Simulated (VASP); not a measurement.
Computed with PBE GGA, VASP's PBE PAW potentials (set 64) (plane waves; VASP 6.6.1).

Input for VASP

**POSCAR**
```
SnTe
1.0
  0.0000000000   3.1600000000   3.1600000000
  3.1600000000   0.0000000000   3.1600000000
  3.1600000000   3.1600000000   0.0000000000
Sn Te
1 1
Cart
  0.0000000000   0.0000000000   0.0000000000
  3.1600000000   3.1600000000   3.1600000000
```

INCAR:
```
SYSTEM = SnTe
PREC = Accurate
ENCUT = 480
EDIFF = 1E-6
NELM = 100
ALGO = Normal
LREAL = .FALSE.
LASPH = .TRUE.
ISMEAR = 0
SIGMA = 0.05
GGA = PE
LMAXMIX = 4
LWAVE = .FALSE.
LCHARG = .FALSE.
IBRION = 2
ISIF = 3
NSW = 60
EDIFFG = -0.01
```

File KPOINTS:
```
Automatic mesh
0
Gamma
7 7 7
0 0 0
```

POTCAR, in this order: Sn_d Te (PBE.64 set). Program: vasp_std.

What VASP printed:

**OSZICAR**
```
       N       E                     dE             d eps       ncg     rms          rms(c)
DAV:   1     0.119757239398E+03    0.11976E+03   -0.94643E+03   560   0.158E+03
DAV:   2     0.234352454051E+01   -0.11741E+03   -0.11558E+03   566   0.342E+02
DAV:   3    -0.735477658409E+01   -0.96983E+01   -0.96661E+01   746   0.948E+01
DAV:   4    -0.759481803370E+01   -0.24004E+00   -0.23991E+00   630   0.164E+01
DAV:   5    -0.760559643509E+01   -0.10778E-01   -0.10778E-01   830   0.328E+00    0.464E+00
DAV:   6    -0.755253817343E+01    0.53058E-01   -0.13498E-01   696   0.284E+00    0.292E+00
DAV:   7    -0.755390616663E+01   -0.13680E-02   -0.51619E-02   694   0.131E+00    0.809E-01
DAV:   8    -0.755414906447E+01   -0.24290E-03   -0.71482E-03   656   0.796E-01    0.168E-01
DAV:   9    -0.755425418913E+01   -0.10512E-03   -0.50911E-04   706   0.252E-01    0.346E-02
DAV:  10    -0.755426560856E+01   -0.11419E-04   -0.65251E-05   628   0.768E-02    0.175E-02
DAV:  11    -0.755427201787E+01   -0.64093E-05   -0.36354E-05   626   0.529E-02    0.233E-02
DAV:  12    -0.755427155527E+01    0.46260E-06   -0.29614E-06   644   0.131E-02
   1 F= -.75542716E+01 E0= -.75542716E+01  d E =-.755427E+01
       N       E                     dE             d eps       ncg     rms          rms(c)
DAV:   1    -0.796618823125E+01   -0.41192E+00   -0.95869E+00   680   0.531E+01    0.356E+00
DAV:   2    -0.765155728200E+01    0.31463E+00   -0.52007E-01   680   0.120E+01    0.155E+00
DAV:   3    -0.757111135453E+01    0.80446E-01   -0.25197E-01   702   0.759E+00    0.315E-01
DAV:   4    -0.756907532778E+01    0.20360E-02   -0.63178E-03   566   0.831E-01    0.304E-01
DAV:   5    -0.756779036340E+01    0.12850E-02   -0.11190E-03   790   0.274E-01    0.678E-02
DAV:   6    -0.756776589595E+01    0.24467E-04   -0.13106E-04   692   0.193E-01    0.200E-02
DAV:   7    -0.756776542710E+01    0.46885E-06   -0.53105E-06   590   0.247E-02
   2 F= -.75677654E+01 E0= -.75677654E+01  d E =-.134939E-01
       N       E                     dE             d eps       ncg     rms          rms(c)
DAV:   1    -0.758020696131E+01   -0.12441E-01   -0.26657E-01   680   0.822E+00    0.618E-01
DAV:   2    -0.757076139323E+01    0.94456E-02   -0.16154E-02   680   0.212E+00    0.264E-01
DAV:   3    -0.756847807915E+01    0.22833E-02   -0.70410E-03   686   0.128E+00    0.559E-02
DAV:   4    -0.756842539694E+01    0.52682E-04   -0.18003E-04   606   0.140E-01    0.510E-02
DAV:   5    -0.756839891961E+01    0.26477E-04   -0.30077E-05   802   0.436E-02    0.116E-02
DAV:   6    -0.756839876064E+01    0.15897E-06   -0.29299E-06   470   0.294E-02
   3 F= -.75683988E+01 E0= -.75683988E+01  d E =-.141272E-01
```

OUTCAR:
```
------------------------ aborting loop because EDIFF is reached ----------------------------------------
  FORCE on cell =-STRESS in cart. coord.  units (eV):
  Direction    XX          YY          ZZ          XY          YZ          ZX
  --------------------------------------------------------------------------------------
  Total       -0.0069376     -0.0069376     -0.0069376      0.0000000     -0.0000000      0.0000000
  in kB       -0.1690324     -0.1690324     -0.1690324      0.0000000     -0.0000000      0.0000000
  external PRESSURE =      -0.1690324 kB  Pullay stress =       0.0000000 kB
  volume of cell :       65.76
      direct lattice vectors                 reciprocal lattice vectors
    -0.000000000  3.203613038  3.203613038    -0.156073781  0.156073781  0.156073781
     3.203613038 -0.000000000  3.203613038     0.156073781 -0.156073781  0.156073781
     3.203613038  3.203613038 -0.000000000     0.156073781  0.156073781 -0.156073781
 POSITION                                       TOTAL-FORCE (eV/Angst)
 -----------------------------------------------------------------------------------
      0.00000      0.00000     -0.00000        -0.000000      0.000000     -0.000000
      3.20361      3.20361      3.20361         0.000000     -0.000000      0.000000
 -----------------------------------------------------------------------------------
    total drift:                                0.000000     -0.000000     -0.000000
  FREE ENERGIE OF THE ION-ELECTRON SYSTEM (eV)
  ---------------------------------------------------
  free  energy   TOTEN  =        -7.5683987606 eV

  energy  without entropy=       -7.5683987606  energy(sigma->0) =       -7.56839876

 reached required accuracy - stopping structural energy minimisation
```
(Selected blocks of OUTCAR.)

### CONTCAR
```
SnTe
   1.00000000000000
    -0.0000000000000000    3.2036130379005550    3.2036130379005550
     3.2036130379005550   -0.0000000000000000    3.2036130379005550
     3.2036130379005550    3.2036130379005550   -0.0000000000000000
  Sn              Te
     1     1
Direct
     0.0000000000000000    0.0000000000000000    0.0000000000000000
     0.5000000000000000    0.5000000000000000    0.5000000000000000
```

OUTCAR:
```
 val. band max:        6.0612156444   @ k =   0.4286   0.0000   0.0000

 cond. band min:       6.7250860448   @ k =   0.4286   0.0000   0.0000


 Fermi energy:         6.3132473874

 k-point     1 :       0.0000    0.0000    0.0000
  band No.  band energies     occupation
      1     -15.5410      2.00000
      2     -15.5410      2.00000
      3     -15.5378      2.00000
      4     -15.5378      2.00000
      5     -15.5378      2.00000
      6      -6.1002      2.00000
      7       1.4782      2.00000
      8       4.3345      2.00000
      9       4.3345      2.00000
     10       4.3345      2.00000
     11       9.5890      0.00000
     12       9.5890      0.00000
     13       9.5890      0.00000
     14      11.1863      0.00000

 k-point     2 :       0.1429    0.0000    0.0000
  band No.  band energies     occupation
      1     -15.5417      2.00000
      2     -15.5417      2.00000
      3     -15.5375      2.00000
      4     -15.5368      2.00000
      5     -15.5368      2.00000
      6      -5.9421      2.00000
      7       0.7412      2.00000
      8       4.3652      2.00000
      9       4.3652      2.00000
     10       4.8274      2.00000
     11       8.8179      0.00000
     12       8.8179      0.00000
     13       8.8288      0.00000
     14      11.1421      0.00000

 k-point     3 :       0.2857    0.0000    0.0000
  band No.  band energies     occupation
      1     -15.5434      2.00000
      2     -15.5434      2.00000
      3     -15.5369      2.00000
      4     -15.5344      2.00000
      5     -15.5344      2.00000
      6      -5.5133      2.00000
      7      -0.5649      2.00000
      8       4.4742      2.00000
      9       4.4742      2.00000
     10       5.5093      2.00000
     11       7.6593      0.00000
     12       7.6605      0.00000
     13       7.6605      0.00000
     14      11.7795      0.00000

 k-point     4 :       0.4286    0.0000    0.0000
  band No.  band energies     occupation
...
```

Energy and stress use the plane-wave basis of the starting cell. Unless said otherwise, spin-orbit coupling is left out, though it shifts the bands of the heavy elements here.

The compound is SnTe in the rock salt structure, which distorts at low temperature. This run relaxes it. Symmetry was kept, so distortions that lower it aren't found. The 7×7×7 mesh misses the L point (0.5, 0, 0), where SnTe has its narrow gap, so the printed band edges lie too far apart and don't give the true PBE gap.
